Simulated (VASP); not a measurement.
A convergence study with VASP on KF (rock salt): one setting is varied, all else stays as given below, so the limit is that of these other settings. The cell's lengths are 1 % over those of the tabulated start and one atom is moved, so it is off equilibrium.

```
KF
1.0
    0.00000     2.70175     2.70175
    2.70175     0.00000     2.70175
    2.70175     2.70175     0.00000
K F
1 1
Direct
  0.00000   0.00000   0.00000
  0.48879   0.51122   0.51121
```

Method: PBE GGA, VASP's PBE PAW potentials (set 64) (plane waves; VASP). The tightest run used: 1000 eV cut-off, 9×9×9 Γ-centred mesh, Gaussian smearing of 0.050 eV, potentials K_sv F.

Gaps are read on the run's mesh, which can miss a band edge.

Question: The settings run are ENCUT = 250; ENCUT = 300; ENCUT = 350; ENCUT = 400; ENCUT = 450; ENCUT = 500; ENCUT = 550; ENCUT = 600; ENCUT = 650; ENCUT = 700; ENCUT = 750; ENCUT = 800; ENCUT = 850; ENCUT = 1000. From which on does the stress (every component) stay within 0.5 GPa of the tightest run?

Answer: From ENCUT = 500 on: it is off by 0.26 there and by no more than 0.5 in any finer run, while ENCUT = 450 is off by 1.28.
| setting | E (eV/atom) | pressure (GPa) | gap on the mesh (eV) | plane waves | difference judged (GPa) |
|---|---|---|---|---|---|
| ENCUT = 250 | -4.2720 | -70.60 | 6.207 | 365 | 71.10 |
| ENCUT = 300 | -4.2358 | -32.21 | 6.110 | 483 | 32.71 |
| ENCUT = 350 | -4.1691 | -13.01 | 6.044 | 598 | 13.50 |
| ENCUT = 400 | -4.1559 | -4.25 | 6.021 | 725 | 4.75 |
| ENCUT = 450 | -4.1499 | -0.78 | 6.001 | 881 | 1.28 |
| ENCUT = 500 | -4.1480 | 0.24 | 5.995 | 1018 | 0.26 |
| ENCUT = 550 | -4.1481 | 0.38 | 5.995 | 1185 | 0.12 |
| ENCUT = 600 | -4.1489 | 0.31 | 5.997 | 1363 | 0.19 |
| ENCUT = 650 | -4.1495 | 0.27 | 5.998 | 1498 | 0.23 |
| ENCUT = 700 | -4.1501 | 0.29 | 5.999 | 1673 | 0.21 |
| ENCUT = 750 | -4.1503 | 0.35 | 6.000 | 1856 | 0.15 |
| ENCUT = 800 | -4.1505 | 0.41 | 6.000 | 2085 | 0.08 |
| ENCUT = 850 | -4.1505 | 0.46 | 6.000 | 2233 | 0.03 |
| ENCUT = 1000 | -4.1505 | 0.50 | 6.000 | 2854 | 0.00 |

Left out are rungs that failed or repeat a setting and relaxations that didn't move; long series are thinned to 24 rows.

The compound is KF in the rock salt structure. The cell was not relaxed at this level, it is distorted from the ideal structure.
